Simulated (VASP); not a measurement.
All values below come from optB88-vdW, VASP's PBE PAW potentials (set 64) (plane waves; VASP).

The input files of a VASP run:

**KPOINTS**
```
Automatic mesh
0
Gamma
6 6 3
0 0 0
```

POSCAR:
```
CdI2
1
    4.2943564019    -0.0000000000    -0.0000000000
   -2.1471782010     3.7190220360     0.0000000000
   -0.0000000000    -0.0000000000     6.9276737175
Cd I
1 2
Direct
  0.0000000000   0.0000000000   0.0000000000
  0.3333330000   0.6666670000   0.2510600129
  0.6666670000   0.3333330000   0.7489399871
```

### INCAR
```
LASPH = .TRUE.   ! aspherical one-centre terms
SYSTEM = CdI2
LREAL = .FALSE.
AGGAC = 0.0
PARAM1 = 0.1833333333
EDIFF = 1E-6
ENCUT = 480   ! plane-wave cut-off (eV)
LMAXMIX = 4
LWAVE = .FALSE.
PREC = Accurate
ALGO = Normal   ! blocked Davidson
NSW = 60   ! most ionic steps
EDIFFG = -0.02
IBRION = 2   ! conjugate gradients
SIGMA = 0.05
ISIF = 3   ! ions, shape and volume
NELM = 100   ! most electronic steps
ISMEAR = 0   ! Gaussian
PARAM2 = 0.22
GGA = BO
LUSE_VDW = .TRUE.
LCHARG = .FALSE.
```

POTCAR, in this order: Cd I (PBE.64 set). Program: vasp_std.

The run wrote:

File OUTCAR:
```
 ion  position               nearest neighbor table
   1  0.000  0.000  0.000-   2 3.03   3 3.03   3 3.03   2 3.03   3 3.03   2 3.03
   2  0.333  0.667  0.251-   1 3.03   1 3.03   1 3.03
   3  0.667  0.333  0.749-   1 3.03   1 3.03   1 3.03
  LATTYP: Found a hexagonal cell.
 ALAT       =     4.2943564019
 C/A-ratio  =     1.6132041846
 Subroutine PRICEL returns:
 Original cell was already a primitive cell.
 Subroutine GETGRP returns: Found 12 space group operations
The static configuration has the point symmetry D_3d.
The dynamic configuration has the point symmetry D_3d.
 Subroutine INISYM returns: Found 12 space group operations
 Subroutine IBZKPT returns following result:
 Found     17 irreducible k-points:

 Following reciprocal coordinates:
            Coordinates               Weight
  0.000000  0.000000  0.000000      1.000000
  0.166667  0.000000  0.000000      6.000000
  0.333333  0.000000  0.000000      6.000000
  0.500000  0.000000  0.000000      3.000000
  0.166667  0.166667  0.000000      6.000000
  0.333333  0.166667  0.000000     12.000000
  0.333333  0.333333  0.000000      2.000000
  0.000000  0.000000  0.333333      2.000000
  0.166667  0.000000  0.333333      6.000000
  0.000000  0.166667  0.333333      6.000000
  0.333333  0.000000  0.333333      6.000000
  0.000000  0.333333  0.333333      6.000000
  0.500000  0.000000  0.333333      6.000000
  0.166667  0.166667  0.333333     12.000000
  0.333333  0.166667  0.333333     12.000000
 -0.166667  0.500000  0.333333     12.000000
  0.333333  0.333333  0.333333      4.000000
   k-points           NKPTS =     17   k-points in BZ     NKDIM =     17   number of bands    NBANDS=     17
   number of dos      NEDOS =    301   number of ions     NIONS =      3
   total plane-waves  NPLWV =  51200
   dimension x,y,z NGX =    32 NGY =   32 NGZ =   50
   dimension x,y,z NGXF=    64 NGYF=   64 NGZF=  100
...
```

### OSZICAR
```
       N       E                     dE             d eps       ncg     rms          rms(c)
DAV:   1     0.164482517191E+03    0.16448E+03   -0.11193E+04   578   0.122E+03
DAV:   2     0.979428310138E+01   -0.15469E+03   -0.15197E+03   718   0.270E+02
DAV:   3     0.134401564013E+01   -0.84503E+01   -0.84394E+01   681   0.657E+01
DAV:   4     0.122098383525E+01   -0.12303E+00   -0.12302E+00   889   0.733E+00
DAV:   5     0.122039457384E+01   -0.58926E-03   -0.58926E-03   734   0.481E-01    0.591E+00
DAV:   6     0.156993894873E+01    0.34954E+00   -0.77269E-01   594   0.866E+00    0.500E+00
DAV:   7     0.159510888438E+01    0.25170E-01   -0.22796E-01   685   0.301E+00    0.213E+00
DAV:   8     0.159471729486E+01   -0.39159E-03   -0.25184E-02   632   0.187E+00    0.365E-01
DAV:   9     0.159470676269E+01   -0.10532E-04   -0.33328E-03   695   0.637E-01    0.101E-01
DAV:  10     0.159467115167E+01   -0.35611E-04   -0.36528E-04   635   0.215E-01    0.370E-02
DAV:  11     0.159465080701E+01   -0.20345E-04   -0.41790E-05   671   0.587E-02    0.160E-02
DAV:  12     0.159465094732E+01    0.14031E-06   -0.20984E-06   661   0.126E-02
   1 F= 0.15946509E+01 E0= 0.15946509E+01  d E =0.159465E+01
```

OUTCAR:
```
------------------------ aborting loop because EDIFF is reached ----------------------------------------
  FORCE on cell =-STRESS in cart. coord.  units (eV):
  Direction    XX          YY          ZZ          XY          YZ          ZX
  --------------------------------------------------------------------------------------
  Total       -0.0153520     -0.0153520     -0.0496469      0.0000000      0.0000000      0.0000000
  in kB       -0.2223106     -0.2223107     -0.7189337      0.0000000      0.0000000      0.0000000
  external PRESSURE =      -0.3878517 kB  Pullay stress =       0.0000000 kB
  volume of cell :      110.64
      direct lattice vectors                 reciprocal lattice vectors
     4.294356402  0.000000000  0.000000000     0.232863765  0.134443947  0.000000000
    -2.147178201  3.719022036  0.000000000     0.000000000  0.268887893  0.000000000
     0.000000000  0.000000000  6.927673718     0.000000000  0.000000000  0.144348600
  FREE ENERGIE OF THE ION-ELECTRON SYSTEM (eV)
  ---------------------------------------------------
  free  energy   TOTEN  =         1.5946509473 eV

  energy  without entropy=        1.5946509473  energy(sigma->0) =        1.59465095

 reached required accuracy - stopping structural energy minimisation
```
(Selected blocks of OUTCAR.)

### OUTCAR
```
 val. band max:        1.5373767412   @ k =   0.1667   0.0000   0.0000

 cond. band min:       3.7853512401   @ k =   0.0000   0.0000   0.0000


 Fermi energy:         1.8026130741

 k-point     1 :       0.0000    0.0000    0.0000
  band No.  band energies     occupation
      1     -10.4209      2.00000
      2      -9.7845      2.00000
      3      -6.0348      2.00000
      4      -6.0348      2.00000
      5      -5.9302      2.00000
      6      -5.8649      2.00000
      7      -5.8649      2.00000
      8      -2.0468      2.00000
      9       1.2978      2.00000
     10       1.2979      2.00000
     11       1.4091      2.00000
     12       1.4092      2.00000
     13       1.4593      2.00000
     14       3.7854      0.00000
     15       6.0624      0.00000
     16       7.8723      0.00000
     17       7.8723      0.00000

 k-point     2 :       0.1667    0.0000    0.0000
  band No.  band energies     occupation
      1     -10.3001      2.00000
      2      -9.7678      2.00000
      3      -6.0182      2.00000
      4      -5.9798      2.00000
      5      -5.9065      2.00000
      6      -5.8681      2.00000
      7      -5.8608      2.00000
      8      -1.9220      2.00000
      9       0.1825      2.00000
     10       0.7531      2.00000
     11       0.8649      2.00000
     12       1.4829      2.00000
     13       1.5374      2.00000
     14       4.5738      0.00000
     15       6.6879      0.00000
     16       7.3504      0.00000
     17       8.1368      0.00000

 k-point     3 :       0.3333    0.0000    0.0000
  band No.  band energies     occupation
      1     -10.0233      2.00000
      2      -9.7471      2.00000
      3      -6.0011      2.00000
      4      -5.9353      2.00000
      5      -5.8637      2.00000
      6      -5.8341      2.00000
      7      -5.7946      2.00000
      8      -1.8707      2.00000
      9      -0.7764      2.00000
     10      -0.2184      2.00000
     11       0.3632      2.00000
...
```

Unless said otherwise, spin-orbit coupling is left out, though it shifts the bands of the heavy elements here.

The compound is CdI2 in the 1T layered structure. It was relaxed first. The start is the result of an earlier pass.
